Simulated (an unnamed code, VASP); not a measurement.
**HfN (HfN strained to the junction's net) in two plane-wave programs**

Aim: how closely do two programs agree when they are given the same cell, functional and k mesh? The cell is generated by rule, not measured, and may not be a known phase. The structure shown is the end of the unnamed-code relaxation below.

Program: the unnamed code. Level of theory: plane waves, with VASP 6.6.1 beside it; PBE. Results are calculated unless marked as measured.

## (1) Set-up

The structure is trigonal, space group R-3m (No. 166). Conventional cell: a = 3.253 Å, b = 3.253 Å, c = 7.799 Å, α = 90.00°, β = 90.00°, γ = 120.00°. Nearest to Hf lie 6 N at 2.28 Å. Nearest to N lie 6 Hf at 2.28 Å. Farther neighbours and most contacts between anions are not listed.

Structure file:

```
Hf N
1.0
     3.25300    0.00000    0.00000
    -1.62650    2.81718    0.00000
     0.00000    0.00000    7.79938
Hf N
3 3
Cartesian
  0.0000 0.0000 0.0000
  1.6265 0.9391 2.5998
  0.0000 1.8781 5.1996
  0.0000 1.8781 1.2999
  0.0000 0.0000 3.8997
  1.6265 0.9391 6.4995
```

## (2) the unnamed code: relaxation, PBE

The unnamed code runs on its default PAW (the set named soft_2) files.

This run makes the geometry at which the two programs are then compared.

The input, input.yaml:

```yaml
crystal:
  lattice:
    - [3.253, 0.0, 0.0]
    - [-1.6265, 2.8171806385, 0.0]
    - [0.0, 0.0, 7.7607901758]
  atoms:
    - { symbol: Hf, position: [0.0, 0.0, 0.0] }
    - { symbol: "N", position: [0.3333333333, 0.6666666667, 0.1666666667] }
    - { symbol: Hf, position: [0.6666666667, 0.3333333333, 0.3333333333] }
    - { symbol: "N", position: [0.0, 0.0, 0.5] }
    - { symbol: Hf, position: [0.3333333333, 0.6666666667, 0.6666666667] }
    - { symbol: "N", position: [0.6666666667, 0.3333333333, 0.8333333333] }
kpoints:
  mp_grid: { grid: [12, 12, 4] }
scf:
  occupations: { method: fermi_dirac, width: 0.1 }
  max_iter: 150
hamiltonian:
  xc: pbe
relax:
  f_tol: 0.01
  max_steps: 40
  cell: { fix: [a, b, angles] }
```

Started as:

```bash
$ dft run input.yaml --threads 4 --pin off --max-ram 12288MiB --backend cpu --events-out ev --progress --plain --runs-dir out
```

Numbers of over 12 decimals in the logs are rounded to 6 here.

What it wrote:

```text
Engine: dft, aarch64-unknown-linux-gnu
Pseudopotentials: kind: paw
Pseudopotential: Hf, paw, valence charge 26, recommended cutoff 420 eV (normal), Hf.paw
Pseudopotential: N, paw, valence charge 5, recommended cutoff 420 eV (normal), N.paw
Functional definition: PBE
  parameter kappa = 0.804
  parameter beta = 0.066725
  exchange = pbe_x(kappa = kappa, mu = beta*pi^2/3)
  correlation = pbe_c(beta = beta)
Crystal: 6 atoms, lattice volume = 71.122 Å³
Basis set: ecut = 420 eV, 1381 PW (Γ), exchange–correlation on 48×48×108 points (8 copies of the dense FFT grid, shifted against one another)
Bands: 56, of which v1, the nominal top of the filled ones, is band 47 counted from 1 (46 counted from 0)
Symmetry: 36 space group operations
Space group: R-3m (ITA 166), of the structure as read, at distance tolerance 4.1e-5 Å
k-points: 69 of 576
Non-local potential: Hf, projectors of the file, l = 0: 3, l = 1: 2, l = 2: 2, l = 3: 3
Non-local potential: N, projectors of the file, l = 0: 2, l = 1: 2, l = 2: 1
PAW form: soft (Blöchl's): semilocal exchange-correlation on the pseudo side does not see the compensation charge
PAW one-centre angular grid: Hf, 590 points (default); XC on 64 Gauss nodes
PAW one-centre angular grid: N, 110 points (default); XC on 64 Gauss nodes
Initial density: superposition of atomic densities (neutral atoms: chi_scale 0, normalization atom), corrected by the library's trained network
Initial wavefunctions: pseudopotential atomic-orbital guess
Functional: x = pbe(κ = 0.804, μ = 0.219515), c = pbe(β = 0.066725)
SCF iter   1: F=—  HF=-48326.079077 eV  |F-HF|=—  |Δ(HF+E_count)|=         —  Δρ=5.85e-3  dr2=3.03e-2  ethr=1.77e-3  ⟨swp⟩=4.9  Hψ=11611  notcnv=0  defer=1
preconditioner: auto → Kerker (q_TF=auto, 2.853 Å⁻¹)  [metal: Δε(μ)=0.039 eV  Ē_g=18.019 eV  σ=0.100 eV  W_gap=0.10  n_scr=36 (ndim 8)  ℏωp=41.1 eV  f_vac=0.000  D(μ)=1.74/eV (n_scr^D=4)]
SCF iter   2: F=—  HF=-48326.071866 eV  |F-HF|=—  |Δ(HF+E_count)|=   7.21e-3  Δρ=1.37e-3  dr2=1.44e-3  ethr=3.26e-5  ⟨swp⟩=2.0  Hψ=6733  notcnv=0  defer=5
SCF iter   3: F=—  HF=-48326.071486 eV  |F-HF|=—  |Δ(HF+E_count)|=   3.80e-4  Δρ=7.86e-4  dr2=3.02e-4  ethr=1.55e-6  ⟨swp⟩=2.5  Hψ=6682  notcnv=0  defer=5
SCF iter   4: F=—  HF=-48326.071457 eV  |F-HF|=—  |Δ(HF+E_count)|=   2.82e-5  Δρ=2.91e-4  dr2=2.98e-5  ethr=3.25e-7  ⟨swp⟩=2.0  Hψ=7002  notcnv=0  defer=5
SCF iter   5: F=—  HF=-48326.071406 eV  |F-HF|=—  |Δ(HF+E_count)|=   5.11e-5  Δρ=7.24e-5  dr2=1.92e-6  ethr=3.21e-8  ⟨swp⟩=3.0  Hψ=7754  notcnv=0  defer=5
SCF iter   6: F=—  HF=-48326.071482 eV  |F-HF|=—  |Δ(HF+E_count)|=   7.54e-5  Δρ=1.91e-5  dr2=2.19e-7  ethr=2.06e-9  ⟨swp⟩=2.4  Hψ=6794  notcnv=0  defer=5
SCF iter   7: F=-48326.071482 eV  HF=-48326.071482 eV  |F-HF|=6.24e-9  |Δ(HF+E_count)|=   5.78e-8  Δρ=4.81e-6  dr2=1.78e-8  ethr=1.08e-10  ⟨swp⟩=6.1  Hψ=17088  notcnv=0
SCF 1 converged in 7 iterations: F = -48326.071482 eV  dr2 = 1.78e-8
  greatest PAW one-centre occupation: 0.998 electrons in one spin orbital (limit 2), on the Hf atom at site 4 (counted from 0), in its partial waves of l = 0
relax step   1: F+E_penalty+E_count = -48326.07148175 eV  Δ(F+E_penalty+E_count) = +0.000e0 eV  max|allowed force component| = 1.877e-27 eV/Å  Δτ_max = 0.0000 Å  P = -2.046 GPa  Ω = 71.122 Å³  fix = [a, b, alpha, beta, gamma]  reactions: a -4.135, b -4.135 GPa  (7 SCF iters, dr2 threshold 1.00e-7 eV, accepted)
[...]
relax step   2: F+E_penalty+E_count = -48326.06934281 eV  Δ(F+E_penalty+E_count) = +2.139e-3 eV  max|allowed force component| = 4.919e-27 eV/Å  Δτ_max = 0.0000 Å  P = -4.581 GPa  Ω = 71.838 Å³  energy of the carried Pulay correction = -2.074e-3 eV  fix = [a, b, alpha, beta, gamma]  (6 SCF iters, dr2 threshold 6.00e-7 eV, rejected (line search))
[...]
relax step   3: F+E_penalty+E_count = -48326.07282502 eV  Δ(F+E_penalty+E_count) = -1.343e-3 eV  max|allowed force component| = 1.083e-28 eV/Å  Δτ_max = 0.0000 Å  P = -3.279 GPa  Ω = 71.466 Å³  energy of the carried Pulay correction = -9.975e-4 eV  fix = [a, b, alpha, beta, gamma]  reactions: a -4.949, b -4.949 GPa  (9 SCF iters, accepted)
[...]
relax step   4: F+E_penalty+E_count = -48326.07279754 eV  Δ(F+E_penalty+E_count) = +2.749e-5 eV  max|allowed force component| = 9.542e-28 eV/Å  Δτ_max = 0.0000 Å  P = -3.315 GPa  Ω = 71.476 Å³  energy of the carried Pulay correction = -1.027e-3 eV  fix = [a, b, alpha, beta, gamma]  reactions: a -4.973, b -4.973 GPa  (4 SCF iters, dr2 threshold 9.40e-9 eV, accepted)
[...]
relax step   5: F+E_penalty+E_count = -48326.07384438 eV  Δ(F+E_penalty+E_count) = -1.047e-3 eV  max|allowed force component| = 1.277e-28 eV/Å  Δτ_max = 0.0000 Å  P = -3.297 GPa  Ω = 71.476 Å³  fix = [a, b, alpha, beta, gamma]  reactions: a -4.964, b -4.964 GPa  stress off target by 3.72e-2 GPa on what of the cell is left free  SCF on the basis re-selected at this cell (its energy is not comparable with the rows above)  (5 SCF iters)
basis re-selected at this cell: Δ(F+E_penalty+E_count) = -1.047e-3 eV, ΔP = +0.018 GPa vs the last step (what re-selecting the basis moved, of the pressure what is left beyond the Pulay correction that the steps carried, after the strain that the cell walked since its last selection, with what the two solves' SCF thresholds leave and, on support functions, any second-order correction that the steps lacked; it is no m [...]
SCF converged after 5 iterations
Free energy (F): -48326.073844 eV
Harris-Foulkes:  -48326.073844 eV  (|F-HF|=4.37e-11)
Internal energy: -48326.015222 eV  (E = F + TS)
E sigma→0 (E₀):  -48326.044533 eV
Entropy (-TS):   -0.058623 eV (-9.770 meV/atom)
Fermi energy:    23.107195 eV
--- Per-component energies (eV) ---
  E_band       = 469.179187
  E_kinetic    = 1664.278837
  E_local      = -14438.216274  (includes V_loc(G=0)·N_el)
  E_nonlocal   = -3596.308081
  E_hartree    = 6827.453589
  E_xc         = -1083.129350
  E_vxc        = -1032.151931  (∫ρ·V_xc dr)
  E_paw        = -21162.581575  (= ΣΔE_a)
  E_vpaw       = 4216.669344  (= ΣTr[D̂ρ^β])
  E_aug_tail   = 0.000289  (compensation charges beyond the density's cutoff)
  E_ewald      = -16537.512656
  E_smearing   = -0.058623  (= −TS)
  E_closure    = -0.000000  (closes the sum)
  Σ components = -48326.073844   (vs F -48326.073844, Δ=0.00e0)
--- Forces (eV/Å), atoms counted from 1 ---
  atom   1  Hf     0.00000000    -0.00000000    -0.00000000
  atom   2  N      0.00000000    -0.00000000     0.00000000
  atom   3  Hf     0.00000000    -0.00000000    -0.00000000
  atom   4  N      0.00000000     0.00000000    -0.00000000
  atom   5  Hf     0.00000000     0.00000000     0.00000000
  atom   6  N      0.00000000     0.00000000     0.00000000
  max |Σ_I F_I| component: 1.80e-28 eV/Å
--- Stress (GPa, compression-positive) ---
       -4.963716       0.000000       0.000000
        0.000000      -4.963716       0.000000
        0.000000       0.000000       0.037166
  P = ⅓ Tr σ = -3.2968 GPa (-32.968 kbar)
--- Relaxed structure (4 steps of the walk, 3 accepted, 1 SCFs on fresh bases) ---
  F+E_penalty+E_count = -48326.07384438 eV   max|allowed force component| = 1.277e-28 eV/Å   (the final SCF, on the basis selected at the relaxed cell)
  cell:  # Å, volume = 71.4758 Å³
    - [3.253000, 0, 0]
    - [-1.626500, 2.817181, 0]
    - [0, 0, 7.799378]
  atoms:
    - { symbol: Hf, position: [0, 0, 0] }
    - { symbol: N, position: [0.333333, 0.666667, 0.166667] }
    - { symbol: Hf, position: [0.666667, 0.333333, 0.333333] }
    - { symbol: N, position: [0, 0, 0.500000] }
    - { symbol: Hf, position: [0.333333, 0.666667, 0.666667] }
    - { symbol: N, position: [0.666667, 0.333333, 0.833333] }
```

Elapsed: 15 s, on 4 threads of Arm Neoverse V2, shared host; peak memory 0.54 GiB.

In the SCF lines HF is the Harris–Foulkes energy and dr2 the Hartree energy of the density residual, in eV; the loop may stop once dr2 is under the threshold and the program's other checks hold. Hψ counts applications of the Hamiltonian.

## (3) VASP: single point, PBE

The same cell, functional, mesh and smearing now go to VASP, with its own data sets.

Lines of VASP's logs that name or quote its potential files are left out.

The input, INCAR:

```
SYSTEM = HfN
PREC = Accurate
ENCUT = 600
EDIFF = 1E-06
NELM = 120
ISMEAR = -1
SIGMA = 0.1
LREAL = .FALSE.
ALGO = Normal
GGA = PE
NBANDS = 28
LASPH = .TRUE.
LORBIT = 11
LWAVE = .FALSE.
LCHARG = .FALSE.
ISIF = 2
GGA_COMPAT = .FALSE.
KPAR = 2
```

The input, POSCAR:

```
HfN
1.0
    3.2530000000      0.0000000000      0.0000000000
   -1.6265000000      2.8171806385      0.0000000000
    0.0000000000      0.0000000000      7.7993782720
Hf N
3 3
Direct
    0.0000000000      0.0000000000      0.0000000000
    0.6666666667      0.3333333333      0.3333333333
    0.3333333333      0.6666666667      0.6666666667
    0.3333333333      0.6666666667      0.1666666667
    0.0000000000      0.0000000000      0.5000000000
    0.6666666667      0.3333333333      0.8333333333
```

The input, KPOINTS:

```
Automatic mesh
0
Gamma
12 12 4
0 0 0
```

PAW data sets: Hf_pv and N (PBE family, release 64).

Started as:

```bash
$ mpirun -np 2 vasp_std
```

What it wrote:

```text
[banner, memory and clock lines left out]
running    2 mpi-ranks, on    1 nodes
 distrk:  each k-point on    1 cores,    2 groups
 distr:  one band on    1 cores,    1 groups

 POSCAR found type information on POSCAR HfN
 POSCAR found :  2 types and       6 ions
 LDA part: xc-table for (Slater+PW92), standard interpolation
 POSCAR, INCAR and KPOINTS ok, starting setup
 FFT: planning ... GRIDC
 FFT: planning ... GRID_SOFT
 FFT: planning ... GRID
 WAVECAR not read
 entering main loop
       N       E                     dE             d eps       ncg     rms          rms(c)
DAV:   1     0.237670659883E+03    0.23767E+03   -0.27046E+04  3864   0.176E+03
DAV:   2    -0.592047718021E+02   -0.29688E+03   -0.28909E+03  4872   0.416E+02
DAV:   3    -0.740696051041E+02   -0.14865E+02   -0.14595E+02  4832   0.799E+01
DAV:   4    -0.743038766190E+02   -0.23427E+00   -0.23149E+00  5060   0.985E+00
DAV:   5    -0.743066156829E+02   -0.27391E-02   -0.27232E-02  4972   0.863E-01    0.794E+01
DAV:   6    -0.654772091159E+02    0.88294E+01   -0.54943E+01  4516   0.341E+01    0.657E+01
DAV:   7    -0.653249870039E+02    0.15222E+00   -0.42149E+00  4436   0.116E+01    0.295E+01
DAV:   8    -0.652842748421E+02    0.40712E-01   -0.22481E-01  4896   0.304E+00    0.491E+00
DAV:   9    -0.652725326751E+02    0.11742E-01   -0.90203E-02  4584   0.158E+00    0.376E+00
DAV:  10    -0.652703343204E+02    0.21984E-02   -0.14517E-02  4596   0.670E-01    0.468E-01
DAV:  11    -0.652703221933E+02    0.12127E-04   -0.77152E-04  4828   0.179E-01    0.145E-01
DAV:  12    -0.652703157099E+02    0.64835E-05   -0.31888E-05  5036   0.345E-02    0.885E-02
DAV:  13    -0.652703167981E+02   -0.10882E-05   -0.12964E-06  3616   0.774E-03    0.252E-03
DAV:  14    -0.652703168559E+02   -0.57771E-07   -0.81620E-08  2752   0.217E-03
   1 F= -.65270317E+02 E0= -.65240996E+02  d E =-.586420E-01
```

OUTCAR, selected parts (step 3):

```text
ion  position               nearest neighbor table
   1  0.000  0.000  0.000-   4 2.28   6 2.28   4 2.28   6 2.28   6 2.28   4 2.28   2 3.21   3 3.21
                             3 3.21   2 3.21   3 3.21   2 3.21
   2  0.667  0.333  0.333-   4 2.28   4 2.28   5 2.28   4 2.28   5 2.28   5 2.28   1 3.21   1 3.21
                             1 3.21   3 3.21   3 3.21   3 3.21
   3  0.333  0.667  0.667-   6 2.28   6 2.28   5 2.28   6 2.28   5 2.28   5 2.28   1 3.21   1 3.21
                             1 3.21   2 3.21   2 3.21   2 3.21
   4  0.333  0.667  0.167-   2 2.28   2 2.28   1 2.28   2 2.28   1 2.28   1 2.28
   5  0.000  0.000  0.500-   2 2.28   3 2.28   3 2.28   2 2.28   2 2.28   3 2.28
   6  0.667  0.333  0.833-   3 2.28   3 2.28   1 2.28   3 2.28   1 2.28   1 2.28

  LATTYP: Found a hexagonal cell.
 ALAT       =     3.2530000000
 C/A-ratio  =     2.3975955340

 Subroutine GETGRP returns: Found 12 space group operations
 (whereof 12 operations were pure point group operations)

The static configuration has the point symmetry D_3d.

 Found     69 irreducible k-points:

   k-points           NKPTS =     69   k-points in BZ     NKDIM =     69   number of bands    NBANDS=     28

   dimension x,y,z NGX =    28 NGY =   28 NGZ =   64
   dimension x,y,z NGXF=    56 NGYF=   56 NGZF=  128

   ENCUT  =  600.0 eV  44.10 Ry    6.64 a.u.   6.50  6.50 15.58*2*pi/ulx,y,z

   NELECT =      45.0000    total number of electrons

 k-points in reciprocal lattice and weights: Automatic mesh
   0.00000000  0.00000000  0.00000000       0.002
   0.08333333 -0.00000000  0.00000000       0.010
   0.16666667  0.00000000  0.00000000       0.010
   0.25000000 -0.00000000  0.00000000       0.010
   0.33333333 -0.00000000  0.00000000       0.010
   0.41666667 -0.00000000  0.00000000       0.010
   0.50000000 -0.00000000  0.00000000       0.005
   0.08333333  0.08333333  0.00000000       0.010
   0.16666667  0.08333333  0.00000000       0.021
[...]
0.33333333  0.25000000  0.50000000       0.021
   0.33333333  0.33333333  0.50000000       0.003

 average (electrostatic) potential at core
       1 -35.1375       2 -35.1375       3 -35.1375       4 -61.8451       5 -61.8451
       6 -61.8451

 E-fermi :   8.0912

 k-point     1 :       0.0000    0.0000    0.0000
  band No.  band energies     occupation
    ...
     20       5.0707      2.00000
     21       5.1822      2.00000
     22       7.6524      1.97545
     23       7.6524      1.97545
     24       7.9598      1.57658
     25       9.3143      0.00001
     26       9.3143      0.00001
     27       9.6101      0.00000
     28       9.9912      0.00000

 k-point     2 :       0.0833   -0.0000    0.0000
  band No.  band energies     occupation
    ...
     19       4.4023      2.00000
     20       4.8005      2.00000
     21       4.8565      2.00000
     22       7.7012      1.96034
     23       7.9633      1.56456
     24       8.2105      0.46543
     25       8.6057      0.01159
     26       9.1104      0.00007
     27       9.9568      0.00000
     28       9.9771      0.00000

 k-point     3 :       0.1667    0.0000    0.0000
  band No.  band energies     occupation
    ...
     19       3.1444      2.00000
     20       4.1652      2.00000
     21       4.2372      2.00000
     22       7.5007      1.99457
     23       7.7087      1.95729
     24       8.6917      0.00492
     25       8.8246      0.00131
     26       9.2674      0.00002
     27       9.8885      0.00000
     28      10.7086      0.00000

  Total       -3.2961646     -3.2961646     -1.0312767      0.0000000     -0.0000000      0.0000000
  in kB      -73.8857574    -73.8857574    -23.1167652      0.0000000     -0.0000000      0.0000000
  external PRESSURE =     -56.9627600 kB  Pullay stress =       0.0000000 kB

  energy-cutoff  :      600.00
  volume of cell :       71.48
      direct lattice vectors                 reciprocal lattice vectors
     3.253000000  0.000000000  0.000000000     0.307408546  0.177482407  0.000000000
    -1.626500000  2.817180639  0.000000000     0.000000000  0.354964814  0.000000000
     0.000000000  0.000000000  7.799378272     0.000000000  0.000000000  0.128215348

 POSITION                                       TOTAL-FORCE (eV/Angst)
 -----------------------------------------------------------------------------------
      0.00000      0.00000      0.00000        -0.000000     -0.000000      0.000000
      1.62650      0.93906      2.59979        -0.000000     -0.000000      0.000000
     -0.00000      1.87812      5.19959         0.000000     -0.000000      0.000000
     -0.00000      1.87812      1.29990        -0.000000     -0.000000      0.000000
      0.00000      0.00000      3.89969         0.000000     -0.000000      0.000000
      1.62650      0.93906      6.49948        -0.000000      0.000000     -0.000000
 -----------------------------------------------------------------------------------
    total drift:                               -0.000000      0.000000      0.000000

  FREE ENERGIE OF THE ION-ELECTRON SYSTEM (eV)
  ---------------------------------------------------
  free  energy   TOTEN  =       -65.2703168559 eV

  energy  without entropy=      -65.2116748078  energy(sigma->0) =      -65.24099583

 total charge
# of ion       s       p       d       tot
------------------------------------------
    1        0.282   6.532   1.708   8.522
    2        0.282   6.532   1.708   8.522
    3        0.282   6.532   1.708   8.522
    4        1.229   2.481   0.000   3.710
    5        1.229   2.481   0.000   3.710
    6        1.229   2.481   0.000   3.710
--------------------------------------------------
tot          4.534  27.037   5.125  36.696

[... 3 further parts left out ...]
```

Harder data sets than Hf_pv exist (the GW ones), and pressures, volumes and forces can shift noticeably with them.

## (4) Side by side

Known differences besides the potentials themselves: the data sets hold 93 valence electrons in the unnamed code (on its default PAW (the set named soft_2) files) and 45 in VASP; the cutoff is 420 eV in the unnamed code and 600 eV in VASP; the unnamed code's pressure holds a Pulay correction, VASP's none. Total energies have different zeros and are not compared.

Compared:

| quantity | unnamed code | VASP | difference |
| --- | --- | --- | --- |
| pressure (GPa) | -3.30 | -5.70 | +2.40 |

## (5) Summary of results

```
difference in pressure (single point, PBE) : 2.4 GPa
```

The difference in pressure is 2.4 GPa (single point, PBE), beyond the 1 GPa picked in this series as the mark of a large difference. The data sets hold unlike numbers of valence electrons (93 in the unnamed code and 45 in VASP), so part of the differences may come from the potentials. What causes the difference of the single point, PBE pair stays open here. How closely two codes agree says nothing of how well the functional describes the real material.

[Lines on the potential files, build, host, timing and source positions are cut from VASP's logs without a mark.]

[Logs are printed without paths, hosts, clocks, repeated set-up lines and the standing remarks that a program may print on its own settings, such as how far it seeks lower states.]

[Hosts, paths, dates, database ids (printed as entryN), source tags and the programs' standing remarks are cut or masked in the printed files.]

[VASP runs that did not converge can be left out without a line of their own.]
